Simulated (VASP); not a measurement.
Here is the system:

```
BaHfO3
1.0
    4.26803     0.00000     0.00000
    0.00000     4.26803     0.00000
    0.00000     0.00000     4.26803
Ba Hf O
1 1 3
Direct
  0.00000   0.00000   0.00000
  0.50000   0.50000   0.50000
  0.50000   0.00000   0.50000
  0.00000   0.50000   0.50000
  0.50000   0.50000   0.00000
```

Level of theory: revPBE GGA, VASP's PBE PAW potentials (set 64) (plane waves; VASP). Run with 520 eV cut-off, 5×5×5 Γ-centred mesh, Gaussian smearing of 0.050 eV, potentials Ba_sv Hf_pv O.

Question: The job: BaHfO3 (cubic perovskite), 5 atoms, revPBE, static run, 520 eV, 5×5×5 Γ-centred mesh. Roughly how much core time does it take on a busy server core?

Answer: About 30 core-seconds (one run on a shared machine, a rough figure). It had 10 irreducible k-points, 23 bands, up to 2103 plane waves and 16 electronic steps.

The compound is BaHfO3 in the cubic perovskite structure. This cell is one point of a volume scan, at 1.03 of the reference volume.
